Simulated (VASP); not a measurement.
Input of a VASP 6.6.1 run:

File INCAR:

```
SYSTEM = IBrO
PREC = Accurate
ENCUT = 520
EDIFF = 1E-6
ISMEAR = 1
SIGMA = 0.005
LREAL = .False.
LASPH = .True.
NELM = 100
ALGO = Fast
ISIF = 2
LWAVE = .False.
LCHARG = .False.
GGA = PS
NBANDS = 29
```

File KPOINTS:

```
Automatic mesh
0
Gamma
  4 4 2
  0 0 0
```

Contents of POSCAR:

```
IBrO
1.0
    4.0650030000      0.0788930000      0.1062710000
    0.0703590000      3.6440720000      0.1149320000
    0.2270030000      0.2752830000      8.6005610000
O I Br
2 2 2
Direct
    0.1443826606      0.3195619253      0.2098914733
    0.5384919408      0.4959820373      0.9501585670
    0.4696388970      0.0743430501      0.8304593862
    0.9912830234      0.8472834098      0.0755475585
    0.0361276730      0.9066953927      0.3783505938
    0.5880364457      0.5875387449      0.5729723649
```

Potentials or basis: VASP PAW PBE potentials, release 64 (O, I, Br).

Launch:

```sh
$ cat potpaw_PBE.64/O/POTCAR potpaw_PBE.64/I/POTCAR potpaw_PBE.64/Br/POTCAR > POTCAR
$ mpirun -np 1 vasp_std > vasp.out
```

Estimate the pressure.

11.1 GPa.

Estimate the largest force.

1.615 eV/Å.

Stress tensor (GPa, compression positive):
```
 6.20 -0.28 -3.04
-0.28 11.71 -2.44
-3.04 -2.44 15.34
```

Caveat: the k mesh is coarse (spacing up to 0.43 Å⁻¹), so the values aren't converged; the PAW data sets were made with another functional, which shifts forces and pressure a little. Spin-orbit coupling is left out, which matters for the levels of I.

The PBEsol single point behind this (6 atoms in its input) needed 41 s on one MPI rank of AMD EPYC 9R45 (Zen 5). The host was shared with other jobs.
